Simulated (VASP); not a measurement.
# MoS2 with PBE: from relaxation to properties, part 2 of 10

Aim: relax MoS2 with PBE, compute its properties on that cell and hold them against experiment. The start is a cell from a database of measured crystal structures.

VASP 6.6.1, plane waves and PAW; the level of theory is named at each step.

Still holding for the runs below: The bonds form layers, held to each other by dispersion, which PBE lacks, so the spacing between them is unreliable.

So far, gap on the k-mesh (eV): step 2 (relaxing cell and atoms (PBE)) 1.34. The relaxed cell has a = 3.183, c = 13.332 Å (conventional setting).

The database entry behind the starting cell differs from later determinations by our own check (about 0.3 % long), so it need not match the best structure at ambient conditions.

### Step 3. Second relaxation

Level of this step: PBE; plane waves and PAW (Mo_sv, S) (VASP).

The basis stayed that of the start cell while the cell moved. A rerun from the cell reached resets it; the error of the finite cutoff stays.

Input file INCAR:

```
SYSTEM = MoS2
PREC = Accurate
ENCUT = 400
EDIFF = 1E-06
NELM = 100
ISMEAR = 0
SIGMA = 0.05
LREAL = .FALSE.
ALGO = Normal
GGA = PE
NBANDS = 32
LORBIT = 11
LWAVE = .FALSE.
LCHARG = .FALSE.
KPAR = 4
IBRION = 2
NSW = 60
ISIF = 3
EDIFFG = -0.01
```

Input file POSCAR:

```
MoS2
1.0
    3.1827360412      0.0000000000      0.0000000000
   -1.5913680206      2.7563302652      0.0000000000
    0.0000000000      0.0000000000     13.3316060541
Mo S
2 4
Direct
    0.3333333333      0.6666666667      0.2500000000
    0.6666666667      0.3333333333      0.7500000000
    0.3333333333      0.6666666667      0.6328248325
    0.6666666667      0.3333333333      0.1328248325
    0.3333333333      0.6666666667      0.8671751675
    0.6666666667      0.3333333333      0.3671751675
```

Input file KPOINTS:

```
Automatic mesh
0
Gamma
7 7 2
0 0 0
```

The projector-augmented-wave data sets are Mo_sv and S (PBE family, release 64).

Launch:

```bash
mpirun -np 4 vasp_std
```

The program printed:

```text
[... set-up lines as in an earlier step ...]
 entering main loop
       N       E                     dE             d eps       ncg     rms          rms(c)
DAV:   1     0.380260338395E+03    0.38026E+03   -0.26051E+04  1160   0.125E+03
DAV:   2    -0.272510967040E+02   -0.40751E+03   -0.39736E+03  1296   0.348E+02
DAV:   3    -0.462982162128E+02   -0.19047E+02   -0.18890E+02  1312   0.685E+01
DAV:   4    -0.467057859610E+02   -0.40757E+00   -0.40616E+00  1272   0.993E+00
DAV:   5    -0.467166080056E+02   -0.10822E-01   -0.10819E-01  1280   0.155E+00    0.333E+01
DAV:   6    -0.445029143460E+02    0.22137E+01   -0.21228E+01  1152   0.248E+01    0.129E+01
DAV:   7    -0.440280236925E+02    0.47489E+00   -0.90978E+00  1168   0.158E+01    0.792E+00
DAV:   8    -0.436805364733E+02    0.34749E+00   -0.14093E+00  1304   0.664E+00    0.272E+00
DAV:   9    -0.436892602588E+02   -0.87238E-02   -0.12119E-01  1360   0.175E+00    0.120E+00
DAV:  10    -0.436816434588E+02    0.76168E-02   -0.49343E-02  1256   0.129E+00    0.333E-01
DAV:  11    -0.436817973457E+02   -0.15389E-03   -0.19058E-03  1288   0.251E-01    0.165E-01
DAV:  12    -0.436817221271E+02    0.75219E-04   -0.67325E-04  1248   0.137E-01    0.438E-02
DAV:  13    -0.436817425371E+02   -0.20410E-04   -0.11974E-04  1248   0.548E-02    0.151E-02
DAV:  14    -0.436817480153E+02   -0.54781E-05   -0.13781E-05  1104   0.205E-02    0.797E-03
DAV:  15    -0.436817489267E+02   -0.91147E-06   -0.19026E-06  1024   0.629E-03
   1 F= -.43681749E+02 E0= -.43681749E+02  d E =-.436817E+02
 curvature:   0.00 expect dE= 0.000E+00 dE for cont linesearch  0.000E+00
 trial: gam= 0.00000 g(F)=  0.157E-04 g(S)=  0.842E-04 ort = 0.000E+00 (trialstep = 0.100E+01)
 search vector abs. value=  0.999E-04
 bond charge predicted
       N       E                     dE             d eps       ncg     rms          rms(c)
DAV:   1    -0.436823349239E+02   -0.58691E-03   -0.15751E-02  1080   0.826E-01    0.168E-01
DAV:   2    -0.436819737420E+02    0.36118E-03   -0.28453E-03  1232   0.328E-01    0.110E-01
DAV:   3    -0.436818603268E+02    0.11342E-03   -0.35255E-04  1160   0.994E-02    0.307E-02
DAV:   4    -0.436818367999E+02    0.23527E-04   -0.11417E-04  1216   0.506E-02    0.145E-02
DAV:   5    -0.436818356626E+02    0.11374E-05   -0.44319E-06  1136   0.121E-02    0.100E-02
DAV:   6    -0.436818344634E+02    0.11991E-05   -0.10444E-06   744   0.584E-03    0.373E-03
DAV:   7    -0.436818335520E+02    0.91145E-06   -0.58143E-07   696   0.414E-03
   2 F= -.43681834E+02 E0= -.43681834E+02  d E =-.846253E-04
[... from here on, the cycles between the ionic steps are left out ...]
   3 F= -.43681874E+02 E0= -.43681874E+02  d E =-.124921E-03
   4 F= -.43681892E+02 E0= -.43681892E+02  d E =-.186189E-04
   5 F= -.43681944E+02 E0= -.43681944E+02  d E =-.698907E-04
   6 F= -.43682029E+02 E0= -.43682029E+02  d E =-.154727E-03
   7 F= -.43682124E+02 E0= -.43682124E+02  d E =-.250602E-03
   8 F= -.43682273E+02 E0= -.43682273E+02  d E =-.148919E-03
   9 F= -.43682548E+02 E0= -.43682548E+02  d E =-.423081E-03
  10 F= -.43682316E+02 E0= -.43682316E+02  d E =-.191724E-03
  11 F= -.43682587E+02 E0= -.43682587E+02  d E =-.462967E-03
  12 F= -.43682710E+02 E0= -.43682710E+02  d E =-.123032E-03
  13 F= -.43682738E+02 E0= -.43682738E+02  d E =-.150545E-03
  14 F= -.43682791E+02 E0= -.43682791E+02  d E =-.526141E-04
  15 F= -.43682878E+02 E0= -.43682878E+02  d E =-.139571E-03
  16 F= -.43682886E+02 E0= -.43682886E+02  d E =-.147793E-03
  17 F= -.43682923E+02 E0= -.43682923E+02  d E =-.373701E-04
  18 F= -.43682957E+02 E0= -.43682957E+02  d E =-.708424E-04
  19 F= -.43682986E+02 E0= -.43682986E+02  d E =-.294637E-04
  20 F= -.43683055E+02 E0= -.43683055E+02  d E =-.979704E-04
  21 F= -.43683121E+02 E0= -.43683121E+02  d E =-.164646E-03
  22 F= -.43683169E+02 E0= -.43683169E+02  d E =-.477103E-04
 trial-energy change:   -0.000048  1 .order   -0.000050   -0.000070   -0.000029
 step:   0.4604(harm=  0.4604)  dis= 0.00105  next Energy=   -43.683181 (dE=-0.601E-04)
 bond charge predicted
       N       E                     dE             d eps       ncg     rms          rms(c)
DAV:   1    -0.436835170086E+02   -0.34742E-03   -0.88316E-03  1104   0.674E-01    0.167E-01
DAV:   2    -0.436832750606E+02    0.24195E-03   -0.21285E-03  1168   0.294E-01    0.861E-02
DAV:   3    -0.436831920493E+02    0.83011E-04   -0.31277E-04  1128   0.867E-02    0.203E-02
DAV:   4    -0.436831824192E+02    0.96301E-05   -0.56002E-05  1048   0.398E-02    0.145E-02
DAV:   5    -0.436831809823E+02    0.14369E-05   -0.40942E-06   928   0.123E-02    0.124E-02
DAV:   6    -0.436831786421E+02    0.23402E-05   -0.18297E-06   664   0.765E-03    0.165E-03
DAV:   7    -0.436831784246E+02    0.21749E-06   -0.52327E-07   536   0.435E-03
  23 F= -.43683178E+02 E0= -.43683178E+02  d E =-.571813E-04
 curvature:  -1.10 expect dE=-0.401E-04 dE for cont linesearch -0.485E-08
 trial: gam= 0.27430 g(F)=  0.137E-05 g(S)=  0.349E-04 ort =-0.235E-05 (trialstep = 0.307E+00)
 search vector abs. value=  0.129E-03
 reached required accuracy - stopping structural energy minimisation
```

The job ended after 1.7 min (4 MPI ranks of AMD EPYC 9R45, shared host; peak memory 0.85 GiB; 6.9 min of CPU time).

OUTCAR, selected parts (step 3):

```text
  LATTYP: Found a hexagonal cell.
 ALAT       =     3.1827360412
 C/A-ratio  =     4.1887250094

 Found     16 irreducible k-points:

   dimension x,y,z NGX =    24 NGY =   24 NGZ =   90
   dimension x,y,z NGXF=    48 NGYF=   48 NGZF=  180

   ENCUT  =  400.0 eV  29.40 Ry    5.42 a.u.   5.19  5.19 21.74*2*pi/ulx,y,z

   NELECT =      52.0000    total number of electrons

 E-fermi :   6.2693

 k-point     1 :       0.0000    0.0000    0.0000
  band No.  band energies     occupation
    ...
     22       4.0939      2.00000
     23       4.0939      2.00000
     24       4.4668      2.00000
     25       5.2789      2.00000
     26       5.9807      2.00000
     27       8.3457      0.00000
     28       8.3457      0.00000
     29       8.3535      0.00000
     30       8.3535      0.00000
     31       8.5745      0.00000
    ...

 k-point     2 :       0.1429   -0.0000    0.0000
  band No.  band energies     occupation
    ...
     22       3.6701      2.00000
     23       4.3032      2.00000
     24       4.8591      2.00000
     25       5.2104      2.00000
     26       5.5917      2.00000
     27       7.8783      0.00000
     28       8.1000      0.00000
     29       8.2113      0.00000
     30       8.2406      0.00000
     31       8.2668      0.00000
    ...

  Total       -0.0454783     -0.0454783      0.0144570      0.0000000     -0.0000000      0.0000000
  in kB       -0.6139946     -0.6139946      0.1951810      0.0000000     -0.0000000      0.0000000
  external PRESSURE =      -0.3442694 kB  Pullay stress =       0.0000000 kB

  energy-cutoff  :      400.00
  volume of cell :      118.67
      direct lattice vectors                 reciprocal lattice vectors
     3.183002789 -0.000000000 -0.000000000     0.314168748  0.181385411  0.000000000
    -1.591501395  2.756561276  0.000000000     0.000000000  0.362770822  0.000000000
    -0.000000000 -0.000000000 13.525252341     0.000000000 -0.000000000  0.073935774

 POSITION                                       TOTAL-FORCE (eV/Angst)
 -----------------------------------------------------------------------------------
     -0.00000      1.83771      3.38131        -0.000000      0.000000      0.000000
      1.59150      0.91885     10.14394         0.000000     -0.000000      0.000000
     -0.00000      1.83771      8.58190         0.000000      0.000000      0.002665
      1.59150      0.91885      1.81928        -0.000000      0.000000      0.002665
     -0.00000      1.83771     11.70598         0.000000      0.000000     -0.002665
      1.59150      0.91885      4.94335        -0.000000      0.000000     -0.002665
 -----------------------------------------------------------------------------------
    total drift:                               -0.000000      0.000000     -0.000000

  FREE ENERGIE OF THE ION-ELECTRON SYSTEM (eV)
  ---------------------------------------------------
  free  energy   TOTEN  =       -43.6831784246 eV

  energy  without entropy=      -43.6831784246  energy(sigma->0) =      -43.68317842

 total charge
# of ion       s       p       d       tot
------------------------------------------
    1        2.289   6.218   3.930  12.436
    2        2.289   6.218   3.930  12.436
    3        1.364   2.336   0.000   3.700
    4        1.364   2.336   0.000   3.700
    5        1.364   2.336   0.000   3.700
    6        1.364   2.336   0.000   3.700
--------------------------------------------------
tot         10.032  21.779   7.860  39.671

[... 4 parts as in an earlier step ...]

[... 7 further parts left out ...]
```

The steps of the relaxation (22 of 23):

| step | energy less that of the first step (eV) | largest force (eV/Å) | pressure (GPa) | volume (Å³) |
| --- | --- | --- | --- | --- |
| 1 | 0.0000 | 0.0090 | 0.03 | 116.95 |
| 2 | -0.0001 | 0.0216 | 0.00 | 117.02 |
| 3 | -0.0001 | 0.0443 | -0.08 | 117.14 |
| 4 | -0.0001 | 0.0438 | -0.08 | 117.14 |
| 5 | -0.0002 | 0.0428 | -0.06 | 117.17 |
| 6 | -0.0003 | 0.0413 | -0.02 | 117.22 |
| 7 | -0.0004 | 0.0384 | 0.07 | 117.31 |
| 8 | -0.0005 | 0.0284 | 0.09 | 117.37 |
| 9 | -0.0008 | 0.0011 | 0.15 | 117.53 |
| 10 | -0.0006 | 0.0610 | 0.28 | 117.86 |
| 11 | -0.0008 | 0.0176 | 0.19 | 117.62 |
| 13 | -0.0010 | 0.0008 | -0.03 | 117.96 |
| 14 | -0.0010 | 0.0059 | -0.05 | 117.99 |
| 15 | -0.0011 | 0.0217 | -0.07 | 118.08 |
| 16 | -0.0011 | 0.0282 | -0.09 | 118.12 |
| 17 | -0.0012 | 0.0229 | -0.04 | 118.12 |
| 18 | -0.0012 | 0.0107 | 0.08 | 118.10 |
| 19 | -0.0012 | 0.0080 | 0.08 | 118.14 |
| 20 | -0.0013 | 0.0005 | 0.09 | 118.25 |
| 21 | -0.0014 | 0.0152 | 0.11 | 118.47 |
| 22 | -0.0014 | 0.0047 | 0.03 | 118.59 |
| 23 | -0.0014 | 0.0027 | -0.03 | 118.67 |

```
conventional cell, symmetrised  before   after  change
                         a (Å)   3.183   3.183  +0.0 %
                         b (Å)   3.183   3.183  +0.0 %
                         c (Å)  13.332  13.525  +1.5 %
              volume (Å³/atom)   19.49   19.78  +1.5 %
```

The atoms that moved most (Å, as changes of fractional coordinates times the final cell):

| atom | dx | dy | dz | length |
| --- | --- | --- | --- | --- |
| S4 | 0.000 | 0.000 | 0.023 | 0.023 |
| S3 | 0.000 | 0.000 | 0.023 | 0.023 |
| S6 | 0.000 | 0.000 | -0.023 | 0.023 |
| S5 | 0.000 | 0.000 | -0.023 | 0.023 |

The relaxed structure:

```cif
data_structure
_symmetry_space_group_name_H-M 'P 1'
_symmetry_Int_Tables_number 1
_cell_length_a 3.1830
_cell_length_b 3.1830
_cell_length_c 13.5253
_cell_angle_alpha 90.000
_cell_angle_beta 90.000
_cell_angle_gamma 120.000
_cell_volume 118.67
loop_
_atom_site_label
_atom_site_type_symbol
_atom_site_fract_x
_atom_site_fract_y
_atom_site_fract_z
_atom_site_occupancy
Mo1 Mo 0.33333 0.66667 0.25000 1
Mo2 Mo 0.66667 0.33333 0.75000 1
S3 S 0.33333 0.66667 0.63451 1
S4 S 0.66667 0.33333 0.13451 1
S5 S 0.33333 0.66667 0.86549 1
S6 S 0.66667 0.33333 0.36549 1
```

Numbers from this step:

- free energy (TOTEN): -43.68 eV
- Fermi energy: 6.269 eV
- pressure: -0.03443 GPa
- SCF cycles over all ionic steps: 157
- gap on the k-mesh: 1.390 eV
- least direct gap on the k-mesh: 2.096 eV

It ends with a largest force of 0.003 eV/Å and a pressure of -0.03 GPa.

[end of part 2 of 10]

[Lines on the potential files, build, host, timing and source positions are cut from VASP's logs without a mark.]

[Logs are printed without paths, hosts, clocks, repeated set-up lines and the standing remarks that a program may print on its own settings, such as how far it seeks lower states.]

[Hosts, paths, dates, database ids (printed as entryN), source tags and the programs' standing remarks are cut or masked in the printed files.]

[A measured line is paired with the nearest computed mode of its activity, which favours agreement.]

[In band tables of VASP the shares of atoms and orbitals are scaled to a sum of 1 inside the atoms' spheres.]
